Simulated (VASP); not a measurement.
All values below come from PBE GGA, VASP's PBE PAW potentials (set 64) (plane waves; VASP).

VASP ran on this input.

### KPOINTS
```
K-points
0
G
 8 8 5
0 0 0
```

**POSCAR**
```
ZrS2
1.0
  3.7648380000   0.0000000000   0.0000000000
 -1.8824190000   3.2604460000   0.0000000000
  0.0000000000   0.0000000000   6.1612970000
Zr S
1 2
Cart
  0.0000000000   0.0000000000   0.0000000000
  1.8824208824   1.0868142465   4.6954628307
 -0.0000018824   2.1736317535   1.4658341693
```

INCAR:
```
# general
SYSTEM   = ZrS2
PREC     = Accurate
ENCUT    = 300   # plane-wave cut-off (eV)
LREAL    = .FALSE.   # projection in real space or not
LASPH    = .TRUE.

# electronic loop
EDIFF    = 1E-8   # SCF stop (eV)
NELM     = 100   # most electronic steps
ALGO     = Normal   # blocked Davidson
LMAXMIX  = 4

# smearing
ISMEAR   = 0
SIGMA    = 0.01   # width (eV)

# functional
GGA      = PE   # PBE

# ions
IBRION   = 8   # DFPT with symmetry
NSW      = 1   # most ionic steps
ISIF     = 2   # forces and stress, cell fixed

# output
LWAVE    = .FALSE.
LCHARG   = .FALSE.

# other
LEPSILON = .TRUE.
```

POTCAR, in this order: Zr_sv S (PBE.64 set). Program: vasp_std.

What will the output report for the number of irreducible k-points (NKPTS), largest plane-wave count, number of space-group operations, FFT grid (NGX, NGY, NGZ)?

```json
{
 "number of irreducible k-points (NKPTS)": "40",
 "largest_plane_wave_count": "912",
 "number_of_space_group_operations": "12",
 "FFT grid (NGX, NGY, NGZ)": "24 × 24 × 36"
}
```

The structure comes from a computed database's ZrS2 entry; how it stands against other phases isn't given here. The cell was not relaxed at this level. The run is one of a series of settings (EDIFF = 1E-8, IBRION = 8, LEPSILON = .TRUE., NSW = 1 against the base run), some of them coarse on purpose.
